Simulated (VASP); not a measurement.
# Ca7Mg9O16 (P1) in VASP: single point with PBEsol

Aim: the single point of Ca7Mg9O16 with PBEsol.

All numbers are computed with VASP 6.6.1; they aren't measurements. Logs are shortened: lines on timing, memory, paths and dates and some standing lists are left out, and cuts for length are marked.

### 1 The cell of the first run

The typed cell holds 64 atoms: a = 8.979 Å, b = 8.979 Å, c = 8.979 Å, α = 90.00°, β = 90.00°, γ = 90.00°.

### 2 Single point, PBEsol

Input file INCAR:

```
SYSTEM = Ca7Mg9O16
PREC = Accurate
ENCUT = 520
EDIFF = 1E-7
ISMEAR = -1
SIGMA = 0.05
LREAL = Auto
LASPH = .True.
NELM = 60
ALGO = Normal
ISIF = 2
LWAVE = .False.
LCHARG = .False.
GGA = PS
ISYM = 0
NBANDS = 222
```

Input file KPOINTS:

```
Automatic mesh
0
Gamma
  1 1 1
  0.25 0.25 0.25
```

Input file POSCAR:

```
Ca7Mg9O16
1.0
    8.9793351318      0.0000000000      0.0000000000
    0.0000000000      8.9793351318      0.0000000000
    0.0000000000      0.0000000000      8.9793351318
O Mg Ca
32 18 14
Direct
    0.2362860000      0.9886020000      0.0007050000
    0.2359530000      0.9970310000      0.4991880000
    0.2470840000      0.5128070000      0.0001000000
    0.2451490000      0.5027480000      0.4998210000
    0.7665980000      0.9992750000      0.0005280000
    0.7647610000      0.9987430000      0.4990980000
    0.7536410000      0.5023370000      0.9997250000
    0.7547160000      0.5019460000      0.4995750000
    0.0017140000      0.2629190000      0.0026970000
    0.0010050000      0.2563820000      0.4980190000
    0.0106200000      0.7475510000      0.0102970000
    0.0017280000      0.7480330000      0.4908820000
    0.4986270000      0.2653930000      0.0088770000
    0.4985990000      0.2641780000      0.4908790000
    0.4879490000      0.7383850000      0.9927110000
    0.4961530000      0.7371130000      0.5068070000
    0.0002690000      0.9906040000      0.2504180000
    0.0001770000      0.9979210000      0.7499120000
    0.9998140000      0.5118240000      0.2503730000
    0.9998040000      0.5027300000      0.7506330000
    0.5006600000      0.0079290000      0.2497480000
    0.5004070000      0.9903010000      0.7496380000
    0.4995270000      0.4923690000      0.2498570000
    0.4996270000      0.5098710000      0.7502960000
    0.2585330000      0.2337420000      0.2631640000
    0.2518840000      0.2324040000      0.7356120000
    0.2421290000      0.7642460000      0.2566550000
    0.2585170000      0.7644380000      0.7424570000
    0.7410650000      0.2345980000      0.2647280000
    0.7479410000      0.2333040000      0.7332580000
    0.7571580000      0.7645430000      0.2631150000
    0.7407340000      0.7645300000      0.7355890000
    0.0024820000      0.9879340000      0.0043470000
    0.0006110000      0.9941890000      0.4967620000
    0.0032400000      0.5063480000      0.0040610000
    0.0004790000      0.5036190000      0.4961830000
    0.4949340000      0.5033400000      0.9998710000
    0.4985070000      0.5009000000      0.4990830000
    0.2472070000      0.2460640000      0.4978820000
    0.2471270000      0.7523890000      0.0013480000
    0.2457540000      0.7529390000      0.4991260000
    0.7529820000      0.2466770000      0.4978280000
    0.7555260000      0.7528920000      0.4990060000
    0.2423180000      0.9967480000      0.2559650000
    0.2449360000      0.9955150000      0.7434450000
    0.7574490000      0.9988460000      0.2582110000
    0.7553690000      0.9976740000      0.7405400000
    0.0028050000      0.7535680000      0.2539700000
    0.4995960000      0.2492790000      0.2564420000
    0.4965590000      0.7512980000      0.7445420000
    0.4973550000      0.9975810000      0.9995140000
    0.4998670000      0.0000660000      0.4997000000
    0.2491510000      0.2466690000      0.0022480000
    0.7505460000      0.2481660000      0.0022590000
    0.7512880000      0.7520830000      0.9998210000
    0.2494070000      0.5019900000      0.2522600000
    0.2508840000      0.5052680000      0.7476840000
    0.7497590000      0.5000070000      0.2532570000
    0.7485660000      0.5028860000      0.7459750000
    0.9998930000      0.2462110000      0.2531430000
    0.9999850000      0.2473680000      0.7470250000
    0.0022160000      0.7525460000      0.7473320000
    0.4998730000      0.2503460000      0.7448220000
    0.4974650000      0.7507310000      0.2531840000
```

Potentials or basis: VASP PAW PBE potentials, release 64 (O, Mg, Ca_sv).

Run with:

```bash
$ cat potpaw_PBE.64/O/POTCAR potpaw_PBE.64/Mg/POTCAR potpaw_PBE.64/Ca_sv/POTCAR > POTCAR
$ mpirun -np 1 vasp_std > vasp.out
```

OUTCAR:

```text
SYSTEM = Ca7Mg9O16
   PREC = Accurate
   ENCUT = 520
   EDIFF = 1E-7
   ISMEAR = -1
   LREAL = Auto
   LASPH = .True.
   NELM = 60
   ISIF = 2
   GGA = PS
   ISYM = 0

 ion  position               nearest neighbor table
   1  0.236  0.989  0.001-  33 2.10  40 2.12  44 2.29  45 2.31  53 2.32  51 2.35
   2  0.236  0.997  0.499-  34 2.11  44 2.18  41 2.19  45 2.19  39 2.24  52 2.37
   3  0.247  0.513  0.000-  40 2.15  35 2.19  37 2.23  56 2.27  57 2.27  53 2.39
   4  0.245  0.503  0.500-  36 2.20  56 2.22  57 2.23  41 2.25  38 2.28  39 2.30
   5  0.767  0.999  0.001-  33 2.12  55 2.22  54 2.24  46 2.32  47 2.34  51 2.42
   6  0.765  0.999  0.499-  34 2.12  46 2.16  47 2.17  43 2.21  42 2.23  52 2.38
[... 54 lines left out ...]
  47  0.755  0.998  0.741-  32 2.10  30 2.12   6 2.17  18 2.20  22 2.29   5 2.34  43 3.09  34 3.11
                            42 3.12  62 3.12  61 3.14  52 3.15  55 3.21  50 3.21  63 3.23  33 3.25
  48  0.003  0.754  0.254-  12 2.13  17 2.13  27 2.15  19 2.17  11 2.19  31 2.21  44 3.06  34 3.07
                            33 3.07  41 3.10  46 3.12  36 3.13  43 3.13  40 3.16  35 3.16  56 3.16
  49  0.500  0.249  0.256-  14 2.11  21 2.17  25 2.17  29 2.17  23 2.18  13 2.23  52 3.13  39 3.14
                            38 3.14  42 3.14  58 3.18  56 3.19  53 3.20  54 3.21  46 3.23  51 3.23
  50  0.497  0.751  0.745-  16 2.14  28 2.14  22 2.15  24 2.17  32 2.20  15 2.23  57 3.12  52 3.13
                            38 3.15  45 3.15  41 3.15  59 3.18  51 3.18  37 3.20  43 3.20  47 3.21
  51  0.497  0.998  1.000-  22 2.24  21 2.25  15 2.33   1 2.35  13 2.41   5 2.42  40 3.15  53 3.16
                            55 3.17  50 3.18  45 3.23  49 3.23  44 3.25  47 3.28  46 3.29
  52  0.500  0.000  0.500-  21 2.25  22 2.25  16 2.36   2 2.37  14 2.37   6 2.38  49 3.13  50 3.13
                            63 3.15  64 3.15  47 3.15  39 3.17  45 3.17  46 3.17  42 3.17  41 3.18
  53  0.249  0.247  0.002-   9 2.23  13 2.25   1 2.32  25 2.35   3 2.39  26 2.40  51 3.16  37 3.19
                            44 3.20  49 3.20  33 3.21  35 3.21  45 3.24
  54  0.751  0.248  0.002-   5 2.24   9 2.26  13 2.27   7 2.28  29 2.36  30 2.42  49 3.21  46 3.21
                            37 3.24  35 3.24  33 3.25  47 3.25
  55  0.751  0.752  1.000-   5 2.22   7 2.24  11 2.33  31 2.37  15 2.37  32 2.38  33 3.09  35 3.16
                            51 3.17  47 3.21  37 3.21  46 3.21  48 3.21  50 3.24
  56  0.249  0.502  0.252-   4 2.22  19 2.24  23 2.25   3 2.27  27 2.36  25 2.41  36 3.13  35 3.14
                            38 3.15  64 3.15  41 3.16  37 3.16  48 3.16  40 3.18  39 3.19  49 3.19
  57  0.251  0.505  0.748-   4 2.23  24 2.23  20 2.25   3 2.27  28 2.33  26 2.45  50 3.12  62 3.15
                            38 3.15  41 3.15  37 3.15  40 3.18  36 3.19  35 3.20  39 3.23
  58  0.750  0.500  0.253-   8 2.21  19 2.25  23 2.25   7 2.28  31 2.38  29 2.39  36 3.13  38 3.16
                            42 3.16  43 3.17  49 3.18  35 3.19  48 3.22  37 3.23
  59  0.749  0.503  0.746-   8 2.21  24 2.24  20 2.26   7 2.28  32 2.35  30 2.42  38 3.16  43 3.16
                            50 3.18  36 3.19  42 3.20  37 3.22  35 3.26
  60  1.000  0.246  0.253-  10 2.20   9 2.25  17 2.30  25 2.33  29 2.33  19 2.39  46 3.11  42 3.12
                            44 3.12  39 3.12  34 3.15  36 3.18  33 3.22  35 3.23
  61  1.000  0.247  0.747-  10 2.24  18 2.24  26 2.27  30 2.27  20 2.29   9 2.30  47 3.14  42 3.15
                            39 3.15  45 3.15  34 3.20  36 3.22  35 3.28  33 3.28
  62  0.002  0.753  0.747-  18 2.20  20 2.24  12 2.30  28 2.30  32 2.35  11 2.36  45 3.08  41 3.12
                            47 3.12  34 3.13  33 3.13  43 3.14  57 3.15  40 3.17  36 3.18  35 3.19
  63  0.500  0.250  0.745-  26 2.23  30 2.24  14 2.28  24 2.33  22 2.34  13 2.37  52 3.15  38 3.15
                            39 3.17  42 3.18  37 3.23  47 3.23  45 3.24
  64  0.497  0.751  0.253-  16 2.28  27 2.30  21 2.31  23 2.32  31 2.34  15 2.34  38 3.15  52 3.15
                            56 3.15  41 3.16  37 3.18  44 3.18  40 3.19  43 3.20  46 3.23

IMPORTANT INFORMATION: All symmetrisations will be switched off!
NOSYMM: (Re-)initialisation of all symmetry stuff for point group C_1.

----------------------------------------------------------------------------------------

                                     Primitive cell

  volume of cell :     723.9900

  direct lattice vectors                    reciprocal lattice vectors
     8.979335132  0.000000000  0.000000000     0.111366820  0.000000000  0.000000000
     0.000000000  8.979335132  0.000000000     0.000000000  0.111366820  0.000000000
     0.000000000  0.000000000  8.979335132     0.000000000  0.000000000  0.111366820

  length of vectors
     8.979335132  8.979335132  8.979335132     0.111366820  0.111366820  0.111366820

  position of ions in fractional coordinates (direct lattice)
     0.236286000  0.988602000  0.000705000
     0.235953000  0.997031000  0.499188000
     0.247084000  0.512807000  0.000100000
     0.245149000  0.502748000  0.499821000
     0.766598000  0.999275000  0.000528000
     0.764761000  0.998743000  0.499098000
[... 56 lines left out ...]
     0.499873000  0.250346000  0.744822000
     0.497465000  0.750731000  0.253184000

  ion indices of the primitive-cell ions
[... 99 lines left out ...]
   number of dos      NEDOS =    301   number of ions     NIONS =     64
   total plane-waves  NPLWV = 343000
   dimension x,y,z NGX =    70 NGY =   70 NGZ =   70
   dimension x,y,z NGXF=   140 NGYF=  140 NGZF=  140
   ions per type =              32  18  14
   NGX,Y,Z   is equivalent  to a cutoff of  12.96, 12.96, 12.96 a.u.
   NGXF,Y,Z  is equivalent  to a cutoff of  25.92, 25.92, 25.92 a.u.
 SYSTEM =  Ca7Mg9O16
   PREC   = accura    normal or accurate (medium, high low for compatibility)
   ISTART =      0    job   : 0-new  1-cont  2-samecut
   ICHARG =      2    charge: 1-file 2-atom 10-const
   ISPIN  =      1    spin polarized calculation?
   LNONCOLLINEAR =      F non collinear calculations
   LSORBIT =      F    spin-orbit coupling
   LASPH  =      T    aspherical Exc in radial PAW
   ENCUT  =  520.0 eV  38.22 Ry    6.18 a.u.  16.70 16.70 16.70*2*pi/ulx,y,z
   NELM   =     60;   NELMIN=  2; NELMDL= -5     # of ELM steps
   EDIFF  = 0.1E-06   stopping-criterion for ELM
   LREAL  =      T    real-space projection
   EDIFFG = 0.1E-05   stopping-criterion for IOM
   NSW    =      0    number of steps for IOM
   IBRION =     -1    ionic relax: 0-MD 1-quasi-New 2-CG
   NFREE  =      0    steps in history (QN), initial steepest desc. (CG)
   ISIF   =      2    stress and relaxation
   ISYM   =      0    0-nonsym 1-usesym 2-fastsym
   POTIM  = 0.5000    time-step for ionic-motion
   TEBEG  =    0.0;   TEEND  =   0.0 temperature during run
   PSTRESS=    0.0 pullay stress
   NELECT =     368.0000    total number of electrons
   NUPDOWN=      -1.0000    fix difference up-down
   EMIN   =  10.00;   EMAX   =-10.00  energy-range for DOS
   EFERMI =   0.00;   METHOD = LEGACY
   ISMEAR =    -1;   SIGMA  =   0.05  broadening in eV -4-tet -1-fermi 0-gaus
   EFERMI_NEDOS =   21; number of points for ismear=-14 and -15
   IALGO  =     38    algorithm
   IMIX   =      4    mixing-type and parameters
     AMIX     =   0.40;   BMIX     =  1.00
     AMIX_MAG =   1.60;   BMIX_MAG =  1.00
  volume/ion in A,a.u.               =      11.31        76.34
  Fermi-wavevector in a.u.,A,eV,Ry     =   1.306512  2.468949 23.224770  1.706972
  Thomas-Fermi vector in A             =   2.437309
   LORBIT       =      0    0 simple, 1 ext, 2 COOP (PROOUT), +10 PAW based schemes
   GGA     = PS    functional components
   LHFCALC =     F    Hartree Fock is set to
   AEXX    =    0.0000 exact exchange contribution
   IVDW    =     0    specifies the selected vdW correction
   LEPSILON=     F    determine dielectric tensor
   LRPA    =     F    only Hartree local field effects (RPA)
 non-spin polarized calculation
  energy-cutoff  :      520.00
  volume of cell :      723.99
 maximum number of plane-waves:     19516
 NGX is ok and might be reduce to    70
   NGX = 33   NGY = 33   NGZ = 33

 number of electron     368.0000084 magnetization

 Free energy of the ion-electron system (eV)
  ---------------------------------------------------
  ext. energy  EPLUGINS =         0.00000000
  ---------------------------------------------------
  free energy    TOTEN  =      -406.40620229 eV

  energy without entropy =     -406.40620229  energy(sigma->0) =     -406.40620229

 E-fermi :   3.7142     XC(G=0): -11.0271

 val. band max:        2.4605901091   @ k =  -0.2500   0.2500   0.2500
 cond. band min:       7.4830699269   @ k =  -0.2500  -0.2500   0.2500
 fundamental gap:      5.0224798178
 Fermi energy:         3.7141700871

 k-point     1 :       0.2500    0.2500    0.2500
  band No.  band energies     occupation
      1     -34.4355      2.00000
      2     -34.3684      2.00000
      3     -34.3461      2.00000
      4     -34.3235      2.00000
      5     -34.2981      2.00000
      6     -34.1527      2.00000
[... 785 lines left out ...]
    195       8.8634      0.00000
    196       8.9330      0.00000
 [bands above 196 left out]

------------------------ aborting loop because EDIFF is reached ----------------------------------------

  FORCE on cell =-STRESS in cart. coord.  units (eV):
  Direction    XX          YY          ZZ          XY          YZ          ZX
  --------------------------------------------------------------------------------------
  -------------------------------------------------------------------------------------
  Total        3.2875845     -3.6126181      3.2662746      0.4331387      0.0096742      0.1157292
  in kB        7.2753679     -7.9946619      7.2282096      0.9585284      0.0214088      0.2561068
  external PRESSURE =       2.1696386 kB  Pullay stress =       0.0000000 kB

 VOLUME and BASIS-vectors are now :
 -----------------------------------------------------------------------------
  energy-cutoff  :      520.00
  volume of cell :      723.99
      direct lattice vectors                 reciprocal lattice vectors
     8.979335132  0.000000000  0.000000000     0.111366820  0.000000000  0.000000000
     0.000000000  8.979335132  0.000000000     0.000000000  0.111366820  0.000000000
     0.000000000  0.000000000  8.979335132     0.000000000  0.000000000  0.111366820

 POSITION                                       TOTAL-FORCE (eV/Angst)
 -----------------------------------------------------------------------------------
      2.12169      8.87699      0.00633        -0.038510     -0.046276     -0.004686
      2.11870      8.95268      4.48238        -0.035522      0.002090     -0.000002
      2.21865      4.60467      0.00090        -0.002130      0.041258     -0.000414
      2.20128      4.51434      4.48806        -0.006890     -0.003036      0.001898
      6.88354      8.97283      0.00474         0.035467      0.006771     -0.002080
      6.86705      8.96805      4.48157         0.035199      0.006316      0.004031
[... 56 lines left out ...]
      4.48853      2.24794      6.68801        -0.002968      0.002994      0.012519
      4.46690      6.74107      2.27342         0.004854     -0.003611     -0.009023
 -----------------------------------------------------------------------------------
    total drift:                                0.004100      0.000303      0.001537

  FREE ENERGIE OF THE ION-ELECTRON SYSTEM (eV)
  ---------------------------------------------------
  free  energy   TOTEN  =      -406.4062022921 eV

  energy  without entropy=     -406.4062022920  energy(sigma->0) =     -406.40620229
```

Run time: 31 min. Hardware: 1 thread of Intel Xeon Platinum 8259CL at 2.50GHz (Skylake/Cascade Lake), shared host; peak memory 0.95 GiB.

What came out:

```
Free energy            : -406.4062 eV
Pressure               : 0.2 GPa
Largest force          : 0.071 eV/Å
Band gap on the k mesh : 5.02 eV
```

Forces in eV/Å, atoms in the order of the input:
```
O   -0.039 -0.046 -0.005
O   -0.036  0.002  0.000
O   -0.002  0.041  0.000
O   -0.007 -0.003  0.002
O    0.035  0.007 -0.002
O    0.035  0.006  0.004
O    0.006 -0.010 -0.002
O    0.006 -0.004  0.000
O   -0.010  0.016 -0.016
O   -0.004  0.009  0.009
O    0.043 -0.006  0.041
O   -0.001 -0.006 -0.041
O    0.003  0.043  0.043
O    0.002  0.042 -0.051
O   -0.040 -0.039 -0.042
O    0.001 -0.039  0.045
O    0.003 -0.045 -0.004
O   -0.002  0.014  0.002
O   -0.001  0.044 -0.002
O   -0.001 -0.015  0.005
O    0.000  0.051 -0.004
O    0.004 -0.046  0.003
O    0.007 -0.045 -0.001
O   -0.001  0.044  0.001
O    0.045 -0.039  0.037
O    0.000 -0.044 -0.040
O   -0.040  0.039  0.003
O    0.041  0.039 -0.002
O   -0.044 -0.038  0.039
O    0.007 -0.040 -0.037
O    0.039  0.039  0.035
O   -0.044  0.040 -0.036
Mg   0.003 -0.009  0.004
Mg  -0.001 -0.004 -0.002
Mg   0.003  0.004  0.003
Mg   0.000  0.003 -0.002
Mg  -0.003  0.001  0.001
Mg  -0.001  0.000  0.000
Mg  -0.001 -0.003  0.000
Mg  -0.003  0.000 -0.001
Mg  -0.004  0.005 -0.001
Mg   0.001 -0.007  0.000
Mg   0.006  0.005  0.001
Mg  -0.007 -0.004  0.006
Mg  -0.003 -0.002 -0.004
Mg   0.006  0.001  0.007
Mg   0.003 -0.001 -0.010
Mg   0.002  0.006  0.003
Mg   0.002  0.001  0.004
Mg  -0.002  0.000 -0.003
Ca   0.006  0.008 -0.001
Ca   0.002  0.002  0.002
Ca   0.006  0.004 -0.006
Ca  -0.002  0.004 -0.004
Ca  -0.005 -0.003 -0.003
Ca   0.002 -0.005 -0.008
Ca  -0.001 -0.011  0.007
Ca  -0.001 -0.005 -0.008
Ca   0.000 -0.006  0.011
Ca  -0.003  0.005 -0.006
Ca  -0.002  0.006  0.012
Ca  -0.005 -0.006  0.007
Ca  -0.003  0.003  0.013
Ca   0.005 -0.004 -0.009
```

Stress tensor (GPa, compression positive):
```
 0.73  0.10  0.03
 0.10 -0.80  0.00
 0.03  0.00  0.72
```

Caveat: the k points lie up to 0.70 Å⁻¹ apart; the PAW data sets were made with another functional, which shifts forces and pressure a little; a shifted mesh leaves out Γ, where band edges can lie.
